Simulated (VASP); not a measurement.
VASP runs on Ru (hcp) share one base input (PBE GGA, plane waves, VASP's PBE PAW potentials (set 64)) and change the settings named in each case.

### POSCAR
```
Ru
1
    1.3423030000    -2.2792460000     0.0000000000
    1.3423030000     2.2792460000     0.0000000000
    0.0000000000     0.0000000000     4.3873910000
Ru
2
Direct
  0.3333330000   0.6666670000   0.2500000000
  0.6910190000   0.3576850000   0.7500000000
```

### INCAR
```
SYSTEM = Ru
PREC = Accurate
ENCUT = 400
EDIFF = 1E-6
NELM = 100
ALGO = Normal
LREAL = .FALSE.
LASPH = .TRUE.
ISMEAR = 1
SIGMA = 0.1
GGA = PE
LMAXMIX = 4
LWAVE = .FALSE.
LCHARG = .FALSE.
ISIF = 2
```

KPOINTS:
```
Automatic mesh
0
Gamma
14 14 8
0 0 0
```

POTCAR, in this order: Ru_pv (PBE.64 set). Program: vasp_std.

```
change                            electronic steps
--------------------------------  ----------------
base run                                        12
AMIX = 0.1, BMIX = 1.0, IMIX = 4                14
AMIX = 0.6, BMIX = 3.0, IMIX = 1                15
AMIX = 0.2, BMIX = 3.0, IMIX = 4                14
AMIX = 0.2, BMIX = 1.0, IMIX = 4                13
```

Left out are runs that ran out of time, are held back, or changed the cell or the kind of run, fixed moments of cells without a moment, rows past the twelfth, gaps on odd meshes, pressures of charged cells and columns that move by less than the noise.

The compound is Ru in the hcp structure. The cell was not relaxed at this level, it is distorted from the ideal structure.
